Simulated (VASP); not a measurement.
VASP runs on AgCl (rock salt) share one base input (PBE GGA, plane waves, VASP's PBE PAW potentials (set 64)) and change the settings named in each case.

File KPOINTS:
```
K-points
0
gamma
7 7 7
0 0 0
```

POSCAR:
```
AgCl
1
    0.0000000000     2.8108890000     2.7582770000
    2.8070260000     0.0000000000     2.7582770000
    2.8070260000     2.8108890000     0.0000000000
Ag Cl
1 1
Direct
  0.0000000000   0.0000000000   0.0000000000
  0.4921770000   0.5078230000   0.5078230000
```

### INCAR
```
! general
SYSTEM =AgCl
PREC   =Accurate
ENCUT  =400
LREAL  =F
LASPH  =T

! electronic loop
EDIFF  =1E-6
NELM   =100
ALGO   =Normal
LMAXMIX=4

! smearing
ISMEAR =0
SIGMA  =0.05

! functional
GGA    =PE

! ions
ISIF   =2

! output
LWAVE  =F
LCHARG =F
```

POTCAR, in this order: Ag Cl (PBE.64 set). Program: vasp_std.

| change | E(σ→0) (eV/atom) | pressure (GPa) |
|---|---|---|
| base run | -2.6993 | 0.40 |
| GGA removed, LMIXTAU = .TRUE., METAGGA = R2SCAN | -14.3182 | [?] |
| GGA removed, LMIXTAU = .TRUE., METAGGA = SCAN | -20.2107 | -1.89 |
| GGA = PS | -3.0123 | [?] |
| GGA = RP | -2.3438 | 3.45 |
| GGA = 91 | -2.7333 | 0.12 |
| GGA = RE | -2.3829 | 2.63 |

Question: Complete the blanks.

Answer: 
- GGA removed, LMIXTAU = .TRUE., METAGGA = R2SCAN, pressure (GPa): -1.22
- GGA = PS, pressure (GPa): -3.63

Energies of different potentials or functionals have different zeros.

Left out are runs that ran out of time, are held back, or changed the cell or the kind of run, fixed moments of cells without a moment, rows past the twelfth, gaps on odd meshes, pressures of charged cells and columns that move by less than the noise.

The compound is AgCl in the rock salt structure. The cell was not relaxed at this level, it is distorted from the ideal structure.
